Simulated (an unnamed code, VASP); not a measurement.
# SnO2 in two plane-wave programs, part 3 of 3

Wanted: the spread between two codes on one cell, functional and k mesh. The cell is taken from a series of runs on this material, whose earlier steps may have relaxed, scaled, displaced or heated it; both programs get it as it stands.

VASP 6.6.1 and the unnamed code.

So far: unnamed code: zone-centre phonons, PBE, pair 1; VASP: zone-centre phonons, PBE, pair 1; Comparison; VASP: zone-centre phonons, PBE, pair 2; the unnamed code: zone-centre phonons, PBE, pair 2; Differences.

## (8) VASP: zone-centre phonons, PBE, pair 3

Level of this step: PBE; plane waves and PAW (Sn_d, O) (VASP).

Second derivatives magnify differences that forces hide, and they need a tight electronic threshold.

Contents of INCAR:

```
SYSTEM = SnO2
PREC = Accurate
ENCUT = 600
EDIFF = 1E-08
NELM = 120
ISMEAR = 0
SIGMA = 0.01
LREAL = .FALSE.
ALGO = Normal
GGA = PE
NBANDS = 19
LORBIT = 11
LWAVE = .FALSE.
LCHARG = .FALSE.
ISIF = 2
IBRION = 8
LASPH = .TRUE.
GGA_COMPAT = .FALSE.
EFERMI = MIDGAP
NELMDL = -8
KPAR = 2
```

Contents of POSCAR:

```
SnO2
1.0
    3.2272770113      0.0000000000      0.0000000000
   -1.6136385057      2.7110567604      0.0000000000
    0.0000000000      0.0000000000     28.3080000000
Sn O
1 2
Direct
    0.0000000000      0.0000000000      0.3532570298
    0.3340810240      0.6681620480      0.3897798364
    0.6659189760      0.3318379520      0.3167342232
```

Contents of KPOINTS:

```
Automatic mesh
0
Gamma
9 9 1
0 0 0
```

The projector-augmented-wave data sets are Sn_d and O (PBE family, release 64).

The run is started by

```bash
mpirun -np 2 vasp_std
```

Numbers of over 12 decimals in the logs are rounded to 6 here.

The log of the run:

```text
[... set-up lines as in an earlier step ...]
 entering main loop
       N       E                     dE             d eps       ncg     rms          rms(c)
DAV:   1     0.260022588849E+03    0.26002E+03   -0.12314E+04  1046   0.124E+03
DAV:   2     0.195595411591E+02   -0.24046E+03   -0.23045E+03  1291   0.288E+02
DAV:   3    -0.200606197493E+02   -0.39620E+02   -0.39514E+02  1260   0.139E+02
DAV:   4    -0.210955021066E+02   -0.10349E+01   -0.10342E+01  1338   0.268E+01
[...]
DAV:  25    -0.181476004748E+02   -0.13939E-06   -0.89098E-10   995   0.157E-04    0.167E-05
DAV:  26    -0.181476005047E+02   -0.29881E-07    0.33012E-12  1091   0.840E-05    0.118E-05
DAV:  27    -0.181476005115E+02   -0.68776E-08    0.87598E-11   963   0.766E-05
   1 F= -.18147601E+02 E0= -.18147601E+02  d E =0.000000E+00
 Linear response reoptimize wavefunctions to high precision
DAV:   1    -0.181476005181E+02   -0.65465E-08    0.11411E-10   937   0.506E-05
DAV:   2    -0.181476005180E+02    0.43656E-10    0.11847E-10  1069   0.163E-05
 Linear response DOF=           6
 Linear response progress:
[...]
RMM:  12    -0.358818047071E+00   -0.20037E-06   -0.39983E-08  1973   0.107E-04    0.620E-06
RMM:  13    -0.358817970691E+00    0.76380E-07    0.11822E-08  1967   0.975E-05    0.316E-06
RMM:  14    -0.358817967042E+00    0.36483E-08    0.59878E-08  1994   0.875E-05    0.201E-06
 first order change of Fermi-energy   0.15798E+00
 force on displaced ion       2 direction 2 :   0.000  -9.825  -0.537
 Linear response progress:
  Degree of freedom:   6/  6
       N       E                     dE             d eps       ncg     rms          rms(c)
RMM:   1    -0.410803576899E+00   -0.41080E+00    0.21517E-01  2001   0.424E+00
RMM:   2    -0.397759723676E+00    0.13044E-01   -0.14106E-02  1694   0.102E+00    0.196E-01
RMM:   3    -0.398619290290E+00   -0.85957E-03   -0.23148E-03  1832   0.326E-01    0.829E-02
RMM:   4    -0.399270104375E+00   -0.65081E-03   -0.34620E-04  1825   0.132E-01    0.393E-02
[...]
RMM:  19    -0.399412365409E+00    0.34511E-07    0.46945E-08  1959   0.130E-04    0.187E-06
RMM:  20    -0.399412341931E+00    0.23478E-07    0.13168E-09  2010   0.110E-04    0.122E-06
RMM:  21    -0.399412336242E+00    0.56890E-08   -0.21868E-08  1996   0.108E-04    0.880E-07
 first order change of Fermi-energy  -0.19280E+01
 force on displaced ion       2 direction 3 :   0.000  -0.542 -13.829
 Linear response finished
```

From OUTCAR (step 8):

```text
  Total        0.8303147      2.4426737      0.0375555     -0.0000000      0.0121165     -0.0000000
  in kB        5.3711743     15.8012701      0.2429404     -0.0000000      0.0783800     -0.0000000
  external PRESSURE =       7.1384616 kB  Pullay stress =       0.0000000 kB

 POSITION                                       TOTAL-FORCE (eV/Angst)
 -----------------------------------------------------------------------------------
      0.00000      0.00000     10.00000         0.000000      0.000000      0.000000
     -0.00000      1.81143     11.03389        -0.000000      0.005802      0.059619
      1.61364      0.89963      8.96611         0.000000     -0.005802     -0.059619
 -----------------------------------------------------------------------------------
    total drift:                               -0.000000      0.000001      0.000055

[... 1 part as in an earlier step ...]

[... 1 further part left out ...]
```

## (9) the unnamed code: zone-centre phonons, PBE, pair 3

The same cell, functional and mesh now go to the unnamed code, which takes its cutoff from its data sets.

The cell is taken from a series of runs on this material, whose earlier steps may have relaxed, scaled, displaced or heated it; both programs get it as it stands.

Contents of input.yaml:

```yaml
crystal:
  lattice:
    - [3.2272770113, 0.0, 0.0]
    - [-1.6136385057, 2.7110567604, 0.0]
    - [0.0, 0.0, 28.308]
  atoms:
    - { symbol: Sn, position: [0.0, 0.0, 0.3532570298] }
    - { symbol: O, position: [0.334081024, 0.668162048, 0.3897798364] }
    - { symbol: O, position: [0.665918976, 0.331837952, 0.3167342232] }
  periodic: [true, true, false]
kpoints:
  mp_grid: { grid: [9, 9, 1] }
hamiltonian:
  xc: pbe
  pseudopotentials: { kind: paw, paw: { folder: soft_1 } }
scf:
  occupations: { method: fixed }
output:
  eigenvalues: true
phonons:
  method: dfpt
```

The run is started by

```bash
dft run input.yaml --threads 4 --pin off --max-ram 16384MiB --backend cpu --events-out ev --progress --plain --runs-dir out
```

The log of the run:

```text
[...]
Crystal: 3 atoms, lattice volume = 247.676 Å³
Basis set: ecut = 420 eV, 4859 PW (Γ), exchange–correlation on 48×48×384 points (8 copies of the dense FFT grid, shifted against one another)
Bands: 17, of which v1, the nominal top of the filled ones, is band 13 counted from 1 (12 counted from 0)
Symmetry: 4 space group operations
[...]
k-point 2: bands = [... 9 lower, -10.4710, -9.7024, -8.9226, -8.6529, -3.8750, -1.2905, 0.4794, 0.8208]
  k-point 24: bands = [... 9 lower, -11.2984, -10.1240, -9.0337, -8.4529, -2.4859, 0.5700, 0.7839, 2.4672]
[...]
ASR residual: 1.007e-4 → 0.000e0 eV/Å²; symmetrization residual: 9.397e-6 eV/Å²
[...]
ASR residual per site (eV/Å²): 1.01e-4 6.44e-5 6.25e-5
  Γ frequencies (cm⁻¹): 0.00 0.00 0.00 381.71 409.08 425.17 440.66 488.32 546.29
[...]
[key lines of the parts left out:]
SCF converged after 10 iterations
Free energy (F): -7158.580038 eV
Fermi energy:    -8.452877 eV
```

Run time: 29 s. Hardware: 4 threads of Arm Neoverse V2, shared host; peak memory 0.78 GiB.

## (10) Side by side

Compared:

```csv
quantity,unnamed code,VASP,difference
optical mode 1 (cm⁻¹),381.7,386.8,-1.32 %
optical mode 2 (cm⁻¹),409.1,413.6,-1.10 %
optical mode 3 (cm⁻¹),425.2,428.3,-0.74 %
optical mode 4 (cm⁻¹),440.7,443.6,-0.66 %
optical mode 5 (cm⁻¹),488.3,489.0,-0.15 %
optical mode 6 (cm⁻¹),546.3,544.3,+0.37 %
```

Modes are paired by rising frequency, not by their patterns, so a pair may set unlike modes beside each other; they are those without the splitting of longitudinal modes. Where the cell holds vacuum, a pressure given here is an average over it and none of the material.

## (11) Outcome

| Property | Result |
| --- | --- |
| r.m.s. difference of the optical zone-centre modes, each program's sorted by frequency (zone-centre phonons, PBE, pair 1) | 3.6 cm⁻¹ |
| difference in optical mode 1 to 2 (zone-centre phonons, PBE, pair 1) | -1.1 % |
| r.m.s. difference of the optical zone-centre modes, each program's sorted by frequency (zone-centre phonons, PBE, pair 2) | 3.6 cm⁻¹ |
| difference in optical mode 1 (zone-centre phonons, PBE, pair 2) | -1.3 % |
| r.m.s. difference of the optical zone-centre modes, each program's sorted by frequency (zone-centre phonons, PBE, pair 3) | 3.4 cm⁻¹ |
| difference in optical mode 1 (zone-centre phonons, PBE, pair 3) | -1.3 % |

In words: The r.m.s. difference of the optical zone-centre modes, each program's sorted by frequency is 3.6 cm⁻¹ (zone-centre phonons, PBE, pair 1). Among the rows given in per cent, the largest difference of the zone-centre phonons, PBE, pair 1 pair is in optical mode 1 to 2, -1.1 %. Among the rows given in per cent, the largest difference of the zone-centre phonons, PBE, pair 2 pair is in optical mode 1, -1.3 %. Among the rows given in per cent, the largest difference of the zone-centre phonons, PBE, pair 3 pair is in optical mode 1, -1.3 %. 1 further pair of this series is not shown here. How closely two codes agree says nothing of how well the functional describes the real material.

[Lines on the potential files, build, host, timing and source positions are cut from VASP's logs without a mark.]

[Logs are printed without paths, hosts, clocks, repeated set-up lines and the standing remarks that a program may print on its own settings, such as how far it seeks lower states.]

[Hosts, paths, dates, database ids (printed as entryN), source tags and the programs' standing remarks are cut or masked in the printed files.]

[VASP runs that did not converge can be left out without a line of their own.]
